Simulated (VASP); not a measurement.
# GeH₄: screened Coulomb integrals of an active space by constrained RPA

GeH₄, molecule in box, 5 atoms in the cell. PBE, constrained RPA for the effective Coulomb interaction; PAW potentials Ge_d_GW, H_GW (PBE set).

Target states: HOMO-2 to LUMO+1; Empty bands asked for: 150; Cutoff of the response function (eV): 100.

## Input

INCAR.step1:
```
ENCUT    = 420            # plane-wave cutoff, eV
PREC     = Accurate       # precision mode
ISMEAR   = -1             # smearing method
SIGMA    = 0.02           # smearing width, eV
LASPH    = True           # aspherical terms in the spheres
EDIFF    = 1E-7           # SCF threshold, eV
GGA      = PE             # functional
ALGO     = Normal         # electronic algorithm
NELM     = 150            # most SCF steps
LWAVE    = True           # write WAVECAR
LCHARG   = False          # write CHGCAR
```

INCAR.step2, as INCAR.step1 but for:
```
- ALGO = Normal
- NELM = 150
+ ALGO = Exact
+ NELM = 1
+ NBANDS = 159
+ LOPTICS = True
```

INCAR.step3:
```
ENCUT    = 420            # plane-wave cutoff, eV
PREC     = Accurate       # precision mode
ISMEAR   = -1             # smearing method
SIGMA    = 0.02           # smearing width, eV
LASPH    = True           # aspherical terms in the spheres
GGA      = PE             # functional
ALGO     = CRPA           # electronic algorithm
NBANDS   = 160            # bands
ENCUTGW  = 100            # cutoff of the response function
PRECFOCK = Fast         
LOCALIZED_BASIS= BLOCH        
LWAVE    = False          # write WAVECAR
LCHARG   = False          # write CHGCAR
NCRPA_BANDS= 7 8 9 10 11  
NTARGET_STATES= 7 8 9 10 11   
```

KPOINTS:
```
k-points
0
Gamma
  1 1 1
```

POSCAR:
```
GeH4
1.0
    7.8900000000      0.0000000000      0.0000000000
    0.0000000000      7.7100000000      0.0000000000
    0.0000000000      0.0000000000      7.7400000000
Ge H
1 4
Direct
    0.5057604500      0.4546757500      0.5281912200
    0.6512610900      0.3565693900      0.6161240200
    0.3487389100      0.4507717200      0.6450129200
    0.4640240800      0.3678793800      0.3549870800
    0.5589543700      0.6434306100      0.4966537400
```

Commands (each step's output is kept before the next begins):
```
cat potpaw_PBE.64/Ge_d_GW/POTCAR potpaw_PBE.64/H_GW/POTCAR > POTCAR
cp INCAR.step1 INCAR
mpirun -np 4 vasp_std > vasp.out
cp INCAR.step2 INCAR
mpirun -np 4 vasp_std > vasp.out
cp INCAR.step3 INCAR
mpirun -np 4 vasp_std > vasp.out
```

## Result

- Screened Coulomb integral, mean over all pairs of target states (eV): 6.40
- Bare Coulomb integral, mean over all pairs (eV): 7.35

Target levels:

| State | Energy (eV) | Occupation |
|---|---|---|
| 1 | -7.83 | 1.00 |
| 2 | -7.83 | 1.00 |
| 3 | -7.83 | 1.00 |
| 4 | -0.87 | 0.00 |
| 5 | 0.47 | 0.00 |

Screened density-density integrals (eV):

| State | 1 | 2 | 3 | 4 | 5 |
|---|---|---|---|---|---|
| 1 | 8.94 | 6.90 | 7.66 | 5.31 | 6.18 |
| 2 | 6.90 | 9.02 | 7.59 | 5.32 | 6.07 |
| 3 | 7.66 | 7.59 | 8.25 | 5.31 | 6.08 |
| 4 | 5.31 | 5.32 | 5.31 | 4.95 | 5.09 |
| 5 | 6.18 | 6.07 | 6.08 | 5.09 | 5.87 |

Screened exchange integrals (eV):

| State | 1 | 2 | 3 | 4 | 5 |
|---|---|---|---|---|---|
| 1 | 8.94 | 0.18 | 0.95 | 0.14 | 0.41 |
| 2 | 0.18 | 9.02 | 0.85 | 0.13 | 0.18 |
| 3 | 0.95 | 0.85 | 8.25 | 0.14 | 0.25 |
| 4 | 0.14 | 0.13 | 0.14 | 4.95 | 0.38 |
| 5 | 0.41 | 0.18 | 0.25 | 0.38 | 5.87 |

Bare density-density integrals (eV):

| State | 1 | 2 | 3 | 4 | 5 |
|---|---|---|---|---|---|
| 1 | 11.19 | 7.71 | 9.03 | 5.90 | 6.99 |
| 2 | 7.71 | 11.33 | 8.90 | 5.91 | 6.82 |
| 3 | 9.03 | 8.90 | 10.01 | 5.91 | 6.84 |
| 4 | 5.90 | 5.91 | 5.91 | 5.43 | 5.60 |
| 5 | 6.99 | 6.82 | 6.84 | 5.60 | 6.51 |

Limits: states of equal energy are mixed arbitrarily, so only means over all pairs are fixed, not single integrals; states 4 and 5 reach far out, so the box's size bears on the integrals with them; the molecule sits in a small periodic box, and no larger one was tried.

VASP 6.6.1 took 229 s on 4 cores (AMD EPYC 9R45 (Zen 5)), a shared host.
